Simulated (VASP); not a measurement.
Here is the system:

```
Sn
1.0
    0.00000     3.24838     3.24838
    3.24838     0.00000     3.24838
    3.24838     3.24838     0.00000
Sn
2
Direct
  0.00000   0.00000   0.00000
  0.25000   0.25000   0.25000
```

Method: optB88-vdW, VASP's PBE PAW potentials (set 64) (plane waves; VASP). Settings: 520 eV cut-off, 10×10×10 Γ-centred mesh, first-order Methfessel-Paxton smearing of 0.10 eV, potentials Sn_d.

Unless said otherwise, spin-orbit coupling is left out, though it shifts the bands of the heavy elements here.

Task: What does the run give for the energy per atom (σ→0), pressure, band gap (on the k-mesh) with the smallest direct gap where there is one?

Result: 
```yaml
band gap (on the k-mesh): none (metal, semimetal or under 0.01 eV)
energy per atom (σ→0): -0.548 eV/atom
pressure: 2.62 GPa
```

Total energies compare only between runs with the same potentials, cut-off and functional.

The compound is Sn in the diamond structure, grey tin, stable below 13 °C. This cell is one point of a volume scan, at 0.94 of the reference volume.
